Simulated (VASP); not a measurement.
Consider the following.

```
CELL_PARAMETERS angstrom
      0.00000     2.34605     2.34605
      2.34605     0.00000     2.34605
      2.34605     2.34605     0.00000
ATOMIC_POSITIONS crystal
  Na 0.95738 0.04262 0.04262
  F  0.50000 0.50000 0.50000
```

The numbers are results of PBE GGA, VASP's PBE PAW potentials (set 64) (plane waves; VASP), not measurements. Settings: 600 eV cut-off, 10×10×10 Γ-centred mesh, Gaussian smearing of 0.050 eV, potentials Na_pv F.

Task: Estimate the energy per atom (σ→0), pressure, largest force, band gap (on the k-mesh) with the smallest direct gap where there is one.

Result: 
* **band gap (on the k-mesh)**: 6.11 eV
* **smallest direct gap (on the k-mesh)**: 6.11 eV
* **energy per atom (σ→0)**: -4.263 eV/atom
* **pressure**: 1.19 GPa
* **largest force**: 0.515 eV/Å

The compound is NaF in the rock salt structure. This cell was strained or had an atom moved on purpose.
